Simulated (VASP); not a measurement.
Method: HSE06 screened hybrid (exact exchange on a k-mesh reduced by 3x3x1) with D3 dispersion (Becke-Johnson damping), VASP's PBE PAW potentials (set 64) (plane waves; VASP).

Input for VASP

**INCAR**
```
# general
SYSTEM  =MoS2, 1 layers
PREC    =Normal
ENCUT   =400
LREAL   =.FALSE.
LASPH   =.TRUE.
ISYM    =3
SYMPREC =1E-4

# electronic loop
EDIFF   =1E-5
NELM    =50
NELMIN  =4
ALGO    =Normal
LMAXMIX =4

# smearing
ISMEAR  =0
SIGMA   =0.05

# functional
GGA     =PE
IVDW    =12
LHFCALC =.TRUE.
AEXX    =0.25
HFSCREEN=0.2
PRECFOCK=Fast

# ions
ISIF    =0

# output
LWAVE   =.FALSE.
LCHARG  =.FALSE.
LVHAR   =.TRUE.

# other
NKREDX  =3
NKREDY  =3
```

### POSCAR
```
MoS2, 1 layers
1
    3.1530140217     0.0000000000    -0.0000000000
   -1.5765070108     2.7305899845     0.0000000000
    0.0000000000     0.0000000000    19.2584571150
Mo S
1 2
Direct
  0.6666670000   0.3333330000   0.5000000000
  0.3333330000   0.6666670000   0.5814118669
  0.3333330000   0.6666670000   0.4185881331
```

File KPOINTS:
```
Automatic mesh
0
Gamma
12 12 1
0 0 0
```

POTCAR, in this order: Mo S (PBE.64 set). Program: vasp_std. Read from the step before: WAVECAR.

The run wrote:

stdout:
```
 POSCAR found type information on POSCAR MoS
 POSCAR found :  2 types and       3 ions
 Reading from existing POTCAR
 Reading from existing POTCAR

 -----------------------------------------------------------------------------
|                                                                             |
|     EEEEEEE  RRRRRR   RRRRRR   OOOOOOO  RRRRRR      ###     ###     ###     |
|     E        R     R  R     R  O     O  R     R     ###     ###     ###     |
|     E        R     R  R     R  O     O  R     R     ###     ###     ###     |
|     EEEEE    RRRRRR   RRRRRR   O     O  RRRRRR       #       #       #      |
|     E        R   R    R   R    O     O  R   R                               |
|     E        R    R   R    R   O     O  R    R      ###     ###     ###     |
|     EEEEEEE  R     R  R     R  OOOOOOO  R     R     ###     ###     ###     |
|                                                                             |
|     Unsupported xc functional, please specify VDW_S6, VDW_S8, VDW_A1        |
|     and VDW_A2 in the INCAR file.                                           |
|                                                                             |
|       ---->  I REFUSE TO CONTINUE WITH THIS SICK JOB ... BYE!!! <----       |
|                                                                             |
 -----------------------------------------------------------------------------
```

VASP stops with an error: Unsupported xc functional, please specify VDW_S6, VDW_S8, VDW_A1 and VDW_A2 in the INCAR file. ----> I REFUSE TO CONTINUE WITH THIS SICK JOB ... BYE!!! <----

Exact exchange is summed on a reduced mesh (NKRED).

The cell is a sheet with vacuum, built from MoS2 (2H layered).
